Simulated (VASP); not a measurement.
Here is the system:

```
CELL_PARAMETERS angstrom
      0.00000     2.26607     2.26607
      2.26607     0.00000     2.26607
      2.26607     2.26607     0.00000
ATOMIC_POSITIONS crystal
  B  0.99987 0.00929 0.98684
  P  0.25013 0.24071 0.26316
```

The numbers are results of PBE GGA, VASP's PBE PAW potentials (set 64) (plane waves; VASP), not measurements. Run with 400 eV cut-off, 9×9×9 Γ-centred mesh, Gaussian smearing of 0.010 eV, potentials B P.

At this cut-off the stress carries a Pulay error, which pulls relaxed volumes low.

Problem. Give the stress tensor in GPa (positive for a compressed cell).

Solution. 
```
 2.29   2.37  -3.27
 2.37   1.90  -1.42
-3.27  -1.42   2.12
```
The pressure is its mean diagonal, 2.10 GPa.

The structure comes from a computed database's BP entry; how it stands against other phases isn't given here. The cell was not relaxed at this level, atoms are displaced from their ideal sites.
